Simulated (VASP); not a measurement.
OSZICAR of a VASP run on PtTe2 (1T layered):

**OSZICAR**
```
       N       E                     dE             d eps       ncg     rms          rms(c)
DAV:   1     0.906572205182E+02    0.90657E+02   -0.80506E+03  1524   0.100E+03
DAV:   2    -0.121770609882E+02   -0.10283E+03   -0.10076E+03  1969   0.196E+02
DAV:   3    -0.156911902955E+02   -0.35141E+01   -0.34791E+01  1829   0.390E+01
DAV:   4    -0.157357178251E+02   -0.44528E-01   -0.44525E-01  2111   0.478E+00
DAV:   5    -0.157361345664E+02   -0.41674E-03   -0.41674E-03  1871   0.361E-01    0.137E+01
DAV:   6    -0.154237848480E+02    0.31235E+00   -0.28464E+00  1556   0.153E+01    0.905E+00
DAV:   7    -0.152998230711E+02    0.12396E+00   -0.66947E-01  1535   0.834E+00    0.390E+00
DAV:   8    -0.152711236000E+02    0.28699E-01   -0.75750E-02  1647   0.227E+00    0.105E+00
DAV:   9    -0.152685750444E+02    0.25486E-02   -0.10017E-02  1633   0.917E-01    0.500E-01
DAV:  10    -0.152685564908E+02    0.18554E-04   -0.13372E-03  1731   0.262E-01    0.862E-02
DAV:  11    -0.152685206354E+02    0.35855E-04   -0.24646E-04  1647   0.136E-01    0.363E-02
DAV:  12    -0.152685214740E+02   -0.83857E-06   -0.13407E-05  1808   0.276E-02    0.330E-02
DAV:  13    -0.152685203553E+02    0.11187E-05   -0.21696E-06  1170   0.109E-02    0.643E-03
DAV:  14    -0.152685197991E+02    0.55616E-06   -0.24140E-06  1033   0.138E-02
   1 F= -.15268520E+02 E0= -.15268816E+02  d E =-.152685E+02
       N       E                     dE             d eps       ncg     rms          rms(c)
DAV:   1    -0.152734762915E+02   -0.49559E-02   -0.12176E-01  1528   0.272E+00    0.398E-01
DAV:   2    -0.152703665254E+02    0.31098E-02   -0.20674E-02  1542   0.141E+00    0.266E-01
DAV:   3    -0.152696585933E+02    0.70793E-03   -0.19333E-03  1612   0.451E-01    0.787E-02
DAV:   4    -0.152695066336E+02    0.15196E-03   -0.70330E-04  1731   0.159E-01    0.612E-02
DAV:   5    -0.152694958596E+02    0.10774E-04   -0.53879E-05  1738   0.637E-02    0.697E-02
DAV:   6    -0.152694964403E+02   -0.58068E-06   -0.30241E-06  1519   0.138E-02
   2 F= -.15269496E+02 E0= -.15269791E+02  d E =-.976641E-03
       N       E                     dE             d eps       ncg     rms          rms(c)
DAV:   1    -0.152743583753E+02   -0.48625E-02   -0.14107E-01  1528   0.292E+00    0.427E-01
DAV:   2    -0.152707366261E+02    0.36217E-02   -0.24393E-02  1549   0.153E+00    0.291E-01
DAV:   3    -0.152699049828E+02    0.83164E-03   -0.22919E-03  1612   0.490E-01    0.857E-02
DAV:   4    -0.152697292033E+02    0.17578E-03   -0.81126E-04  1731   0.171E-01    0.660E-02
DAV:   5    -0.152697163094E+02    0.12894E-04   -0.64574E-05  1752   0.694E-02    0.753E-02
DAV:   6    -0.152697170448E+02   -0.73538E-06   -0.36132E-06  1591   0.151E-02
   3 F= -.15269717E+02 E0= -.15270001E+02  d E =-.119725E-02
       N       E                     dE             d eps       ncg     rms          rms(c)
DAV:   1    -0.152705185806E+02   -0.80227E-03   -0.39174E-02  1542   0.138E+00    0.192E-01
DAV:   2    -0.152702470136E+02    0.27157E-03   -0.11819E-03  1717   0.231E-01    0.752E-02
DAV:   3    -0.152701674816E+02    0.79532E-04   -0.12271E-04  1759   0.773E-02    0.499E-02
DAV:   4    -0.152701479367E+02    0.19545E-04   -0.47997E-05  1731   0.533E-02    0.107E-02
DAV:   5    -0.152701472588E+02    0.67786E-06   -0.44978E-06  1535   0.181E-02
   4 F= -.15270147E+02 E0= -.15270417E+02  d E =-.430214E-03
       N       E                     dE             d eps       ncg     rms          rms(c)
DAV:   1    -0.152704259218E+02   -0.27799E-03   -0.20775E-02  1542   0.100E+00    0.146E-01
DAV:   2    -0.152702813846E+02    0.14454E-03   -0.63247E-04  1717   0.169E-01    0.525E-02
DAV:   3    -0.152702384878E+02    0.42897E-04   -0.67027E-05  1759   0.571E-02    0.349E-02
DAV:   4    -0.152702284042E+02    0.10084E-04   -0.25399E-05  1724   0.397E-02    0.817E-03
DAV:   5    -0.152702278101E+02    0.59411E-06   -0.26226E-06  1102   0.146E-02
   5 F= -.15270228E+02 E0= -.15270485E+02  d E =-.510765E-03
       N       E                     dE             d eps       ncg     rms          rms(c)
DAV:   1    -0.152703484665E+02   -0.12006E-03   -0.16920E-03  1514   0.300E-01    0.311E-02
DAV:   2    -0.152703192130E+02    0.29253E-04   -0.14491E-04  1682   0.110E-01    0.272E-02
DAV:   3    -0.152703134193E+02    0.57937E-05   -0.21865E-05  1577   0.435E-02    0.956E-03
DAV:   4    -0.152703112415E+02    0.21779E-05   -0.58052E-06  1738   0.160E-02    0.544E-03
DAV:   5    -0.152703110337E+02    0.20775E-06   -0.57977E-07   757   0.654E-03
   6 F= -.15270311E+02 E0= -.15270567E+02  d E =-.832237E-04
       N       E                     dE             d eps       ncg     rms          rms(c)
DAV:   1    -0.152706156281E+02   -0.30439E-03   -0.10123E-02  1521   0.734E-01    0.765E-02
DAV:   2    -0.152704423446E+02    0.17328E-03   -0.86116E-04  1675   0.269E-01    0.634E-02
DAV:   3    -0.152704082435E+02    0.34101E-04   -0.13074E-04  1584   0.106E-01    0.237E-02
DAV:   4    -0.152703962183E+02    0.12025E-04   -0.34912E-05  1808   0.389E-02    0.128E-02
DAV:   5    -0.152703953001E+02    0.91812E-06   -0.36793E-06  1550   0.161E-02
   7 F= -.15270395E+02 E0= -.15270648E+02  d E =-.167490E-03
```

Task: Which electronic solver shows in the log?

Result: It is blocked Davidson (ALGO = Normal, or the opening steps of other solvers). The INCAR had ALGO = Normal.

Task: Can the final energy be trusted as converged?

Result: The run converged. It stopped with EDIFF = 1E-6, NELM = 100, NSW = 60 and EDIFFG = -0.02 after 7 ionic steps (PBEsol GGA, plane waves, VASP's PBE PAW potentials (set 64)).

The compound is PtTe2 in the 1T layered structure. This run relaxes it. Symmetry was kept, so distortions that lower it aren't found. The start is the result of an earlier pass.
